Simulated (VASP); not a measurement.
The system is ZnP.

```xyz
2
Lattice="3.4194 0.0000 0.0000 0.0000 3.4194 0.0000 0.0000 0.0000 3.4194" Properties=species:S:1:pos:R:3 pbc="T T T"
Zn    0.0000    0.0000    0.0000
P     1.7097    1.7097    1.7097
```

The cell was built by a generator and needn't be a form met in nature.

Base run:

- Program: VASP 6.6.1
- Functional: TPSS
- Potentials or basis: VASP PAW PBE potentials, release 64 (Zn, P)
- Cutoff: 520 eV
- k mesh: 8 × 8 × 8
- Occupations: fermi-dirac, width 0.05 eV
- Spin: no spin polarisation

Its results: pressure -13.1 GPa.

**Question.** The run is repeated on the same cell with these changes: functional from TPSS to PBE. What comes out?

**Answer.** Pressure -11.8 GPa.

Caveats: the PAW data sets were made with another functional, which shifts forces and pressure a little (some runs).

Wall times with 2 atoms in the input: PBE band structure, 25 s; TPSS band structure, 2.3 min. They ran on one MPI rank of Intel Xeon Platinum 8488C (Sapphire Rapids). This isn't a like-for-like benchmark. The hosts were shared, so the times are rough.
